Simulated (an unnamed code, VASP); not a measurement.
**YAu2 in VASP and in the unnamed code**

File INCAR:

```
PREC = Accurate
ENCUT = 600
EDIFF = 1E-7
ISMEAR = -1
SIGMA = 0.05
LREAL = F
LASPH = T
NELM = 80
ALGO = Normal
ISIF = 3
LWAVE = F
LCHARG = F
GGA = CA
IBRION = 2
NSW = 60
EDIFFG = -0.01
```

Contents of KPOINTS:

```
Automatic mesh
0
Gamma
  6 6 6
```

File POSCAR:

```
YAu2
1.0
    4.2499800000      0.0000000000      0.0000000000
    0.0000000000      4.2499800000      0.0000000000
    0.0000000000      0.0000000000      4.2109900000
Y Au
1 2
Direct
    0.0000000000      0.0000000000      0.0000000000
    0.0000000000      0.5000000000      0.5000000000
    0.5000000000      0.0000000000      0.5000000000
```

input.yaml

```yaml
crystal:
  lattice:
    - [4.24998, 0.0, 0.0]
    - [0.0, 4.24998, 0.0]
    - [0.0, 0.0, 4.21099]
  atoms:
    - { symbol: "Y", position: [0.0, 0.0, 0.0] }
    - { symbol: Au, position: [0.0, 0.5, 0.5] }
    - { symbol: Au, position: [0.5, 0.0, 0.5] }
hamiltonian:
  xc: lda
  pseudopotentials: { kind: paw }
kpoints:
  mp_grid: { grid: [6, 6, 6] }
scf:
  occupations: { method: fermi_dirac, width: 0.05 }
output:
  forces: true
  stress: true
  eigenvalues: true
relax:
  f_tol: 0.01
  max_steps: 40
  cell: { stress_tol: 0.05 }
```

The cell was built by a generator and needn't be a form met in nature.

Alike in both runs: task relaxation of cell and atoms; functional LDA; k mesh 6 × 6 × 6; occupations fermi-dirac, width 0.05 eV; no spin polarisation.

```csv
,VASP,unnamed code
version,VASP 6.6.1,unnamed code
potentials or method,"VASP PAW LDA potentials, release 64 (Y_sv, Au)",unnamed-code PAW
plane-wave cutoff (eV),600,420
valence electrons in the cell,33,49
```

The unnamed code gave:

| Quantity | Value |
| --- | --- |
| gap on the k mesh at the Fermi level, each at its own relaxed structure (eV) | none |
| relaxed volume (Å³/atom) | 23.06 |
| relaxed cell length with the largest relative difference (Å) | 4.213 |
| energy change over the relaxation (meV/atom) | -50 |

**Question.** What did VASP give for the same quantities?

**Answer.** gap on the k mesh at the Fermi level, each at its own relaxed structure (eV): none; relaxed volume (Å³/atom): 23.11; relaxed cell length with the largest relative difference (Å): 4.223; energy change over the relaxation (meV/atom): -48.

A gap of «none» marks a metal or a gap that the smearing closes. The two sets of potentials don't hold the same shells in valence.

Caveats: the plane-wave basis is chosen anew once the cell has moved, so the energies of steps on either side of that aren't comparable (unnamed code); the PAW data sets come from PBE, with cores solved anew for the run's functional, which leaves a small shift of forces and pressure (unnamed code). The runs have no spin-orbit coupling, so splittings on Au are missing.

Run times:

|  | VASP | unnamed code |
| --- | --- | --- |
| wall time | not given | 19 s |
| run on | 1 core | 2 threads |
| processor | Intel Xeon Platinum 8488C (Sapphire Rapids) | Arm Neoverse V1 |
| launch command | `mpirun -np 1 vasp_std > vasp.out` | `dft run input.yaml --threads 2 --pin off --max-ram 5632MiB --backend cpu --events-out ev --progress --plain --runs-dir out` |

Each time is that of a single run on a host shared with other jobs, which can slow it. The unnamed code's time covers its whole relaxation, of 7 steps. The unnamed code was a development build. These times show the scale of the cost.
